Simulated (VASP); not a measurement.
OSZICAR of a VASP run on Rb (bcc):

### OSZICAR
```
       N       E                     dE             d eps       ncg     rms          rms(c)
DAV:   1     0.415019403714E+02    0.41502E+02   -0.29970E+03  1520   0.669E+02
DAV:   2     0.135151375612E+01   -0.40150E+02   -0.39911E+02  1600   0.135E+02
DAV:   3    -0.876431442025E+00   -0.22279E+01   -0.22258E+01  2136   0.351E+01
DAV:   4    -0.926563257630E+00   -0.50132E-01   -0.49908E-01  2328   0.465E+00
DAV:   5    -0.926884512481E+00   -0.32125E-03   -0.32124E-03  2440   0.287E-01    0.111E+00
DAV:   6    -0.927640894754E+00   -0.75638E-03   -0.16978E-03  2376   0.282E-01    0.665E-01
DAV:   7    -0.928653635733E+00   -0.10127E-02   -0.32287E-03  1928   0.387E-01    0.434E-02
DAV:   8    -0.928774745332E+00   -0.12111E-03   -0.12670E-04  2200   0.105E-01    0.149E-02
DAV:   9    -0.928782094912E+00   -0.73496E-05   -0.60737E-06  2504   0.209E-02    0.465E-03
DAV:  10    -0.928781805938E+00    0.28897E-06   -0.22595E-06  2120   0.961E-03
   1 F= -.92878181E+00 E0= -.92830686E+00  d E =-.142485E-02
```

Problem. Which electronic solver shows in the log?

Solution. It is blocked Davidson (ALGO = Normal, or the opening steps of other solvers). The INCAR had ALGO = Normal.

Problem. Can the final energy be trusted as converged?

Solution. The calculation finished and met its thresholds. It stopped with EDIFF = 1E-6, NELM = 100 (PBE GGA, plane waves, VASP's PBE PAW potentials (set 64)).

The compound is Rb in the bcc structure. The cell was not relaxed at this level and is slightly strained, which makes it body-centred orthorhombic (Immm); its one atom sits on its lattice site. The run is one of a series of settings (LREAL = Auto against the base run), some of them coarse on purpose.
